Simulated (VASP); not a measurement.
VASP runs on AuZn (CsCl type) share one base input (PBE GGA, plane waves, VASP's PBE PAW potentials (set 64)) and change the settings named in each case.

KPOINTS:
```
Automatic mesh
0
Gamma
10 11 10
0 0 0
```

**INCAR**
```
# general
SYSTEM  = AuZn
PREC    = Accurate
ENCUT   = 400   # plane-wave cut-off (eV)
LREAL   = .FALSE.   # projection in real space or not
LASPH   = .TRUE.   # aspherical one-centre terms

# electronic loop
EDIFF   = 1E-6
NELM    = 100   # most electronic steps
ALGO    = Normal
LMAXMIX = 6   # l cut-off of mixed one-centre charges

# smearing
ISMEAR  = 1
SIGMA   = 0.1

# functional
GGA     = PE   # PBE

# ions
ISIF    = 2   # forces and stress, cell fixed

# output
LWAVE   = .FALSE.
LCHARG  = .FALSE.
```

**POSCAR**
```
AuZn
1
    3.1968130000     0.0000000000     0.0000000000
    0.0000000000     3.0925390000     0.0000000000
    0.0000000000     0.0000000000     3.2034120000
Zn Au
1 1
Direct
  0.5000000000   0.5000000000   0.5000000000
  0.0251430000   0.0000000000   0.0000000000
```

POTCAR, in this order: Zn Au (PBE.64 set). Program: vasp_std.

```csv
change,E(σ→0) (eV/atom),pressure (GPa),−TS (eV)
base run,-2.3664,2.74,0.0000
"ISMEAR = 2, SIGMA = 0.02",-2.3663,2.74,-0.0001
SIGMA = 0.3,-2.3662,2.76,0.0020
"ISMEAR = 2, SIGMA = 0.5",-2.3659,2.75,0.0021
"ISMEAR = 0, SIGMA = 0.5",-2.3654,2.90,-0.0599
"ISMEAR = 0, SIGMA = 0.3",-2.3659,2.81,-0.0202
SIGMA = 0.5,-2.3657,2.76,0.0023
"ISMEAR = -5, SIGMA removed",-2.3647,2.67,0.0000
"ISMEAR = -4, SIGMA removed",___,___,0.0000
```

Question: Some entries are withheld; supply them.

Answer: 
- ISMEAR = -4, SIGMA removed, E(σ→0) (eV/atom): -2.3007
- ISMEAR = -4, SIGMA removed, pressure (GPa): 2.99

ISMEAR = -4 is the tetrahedron method without Blöchl corrections. Its higher energy is an error of the linear interpolation between k-points on this finite mesh, which ISMEAR = -5 largely corrects, and not a property of AuZn.

Unless said otherwise, spin-orbit coupling is left out, though it shifts the bands of the heavy elements here.

Left out are runs that ran out of time, are held back, or changed the cell or the kind of run, fixed moments of cells without a moment, rows past the twelfth, gaps on odd meshes, pressures of charged cells and columns that move by less than the noise.

The compound is AuZn in the CsCl type structure. The cell was not relaxed at this level, it is distorted from the ideal structure. The electron count is odd and the run is not spin-polarised, which forces a metal.
